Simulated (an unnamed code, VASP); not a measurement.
# SnTeS: VASP beside the unnamed code

Contents of INCAR:

```
PREC = Accurate ; ENCUT = 520
EDIFF = 1E-6 ; ISMEAR = 0
SIGMA = 0.1 ; LREAL = F
LASPH = T ; NELM = 60
ALGO = Fast ; ISIF = 2
LWAVE = F ; LCHARG = F
LDIPOL = T ; IDIPOL = 3
DIPOL = 0.5 0.5 0.414 ; GGA = PE
IVDW = 12 ; NBANDS = 35
```

KPOINTS

```
regular mesh
0
Gamma
  9 9 1
```

POSCAR

```
SnTeS
1.0
    3.5898945112      0.0000000000      0.0000000000
   -1.7949472556      3.1089398436      0.0000000000
    0.0000000000      0.0000000000     25.5916173367
Sn S Te
2 2 2
Direct
    0.0000000000      0.0000000000      0.2734163536
    0.1666666667      0.3333333333      0.5796028898
    0.3333333333      0.6666666667      0.3339299957
    0.5000000000      1.0000000000      0.6401165320
    0.3333333333      0.6666666667      0.1758388280
    0.5000000000      1.0000000000      0.4820253642
```

Input for the unnamed code:

```yaml
crystal:
  lattice:
    - [3.5898945112, 0.0, 0.0]
    - [-1.7949472556, 3.1089398436, 0.0]
    - [0.0, 0.0, 25.5916173367]
  atoms:
    - { symbol: Sn, position: [0.0, 0.0, 0.2734163536] }
    - { symbol: S, position: [0.3333333333, 0.6666666667, 0.3339299957] }
    - { symbol: Te, position: [0.3333333333, 0.6666666667, 0.175838828] }
    - { symbol: Sn, position: [0.1666666667, 0.3333333333, 0.5796028898] }
    - { symbol: S, position: [0.5, 1.0, 0.640116532] }
    - { symbol: Te, position: [0.5, 1.0, 0.4820253642] }
basis:
  ecutwfc: 420
kpoints:
  mp_grid: { grid: [9, 9, 1] }
hamiltonian:
  xc: pbe
  dispersion: d3bj
scf:
  occupations: { method: gaussian, width: 0.1 }
output:
  forces: true
  eigenvalues: true
efield:
  axis: 3
  dipole_correction: true
  ramp_width: 0.04
```

Alike in both runs: task single point; functional PBE; dispersion D3(BJ); k mesh 9 × 9 × 1; occupations gaussian, width 0.1 eV; no spin polarisation.

|  | VASP | unnamed code |
| --- | --- | --- |
| version | VASP 6.6.1 | unnamed code |
| potentials or method | VASP PAW PBE potentials, release 64 (Sn_d, S, Te) | scalar-relativistic, plane waves, PAW |
| plane-wave cutoff (eV) | 520 | 420 |
| valence electrons in the cell | 52 | 72 |

The unnamed code gave:

| Item | Value |
| --- | --- |
| gap on the k mesh at the Fermi level (eV) | none |
| rms of the force components (eV/Å) | 0.050 |
| work function, face that differs most (eV) | 5.54 |

What did VASP give for the same quantities?

gap on the k mesh at the Fermi level (eV): none; rms of the force components (eV/Å): 0.048; work function, face that differs most (eV): 5.39.

A gap of «none» marks a metal or a gap that the smearing closes. With one functional, cell and mesh, what is left measures potentials, basis and numerics. The two sets of potentials don't hold the same shells in valence.

The runs have no spin-orbit coupling, so splittings on Te are missing.

How long it took:

|  | VASP | unnamed code |
| --- | --- | --- |
| wall time | not given | 27 s |
| run on | 1 core | 1 thread |
| processor | AMD EPYC 9R45 (Zen 5) | Arm Neoverse V1 |
| launch command | `mpirun -np 1 vasp_std > vasp.out` | `dft run input.yaml --threads 1 --pin off --max-ram 3072MiB --backend cpu --events-out ev --progress --plain --runs-dir out` |

Each run was timed once on a shared host, so it is rough. A run may also have computed things that aren't shown. The unnamed code was a development build. These times show the scale of the cost.
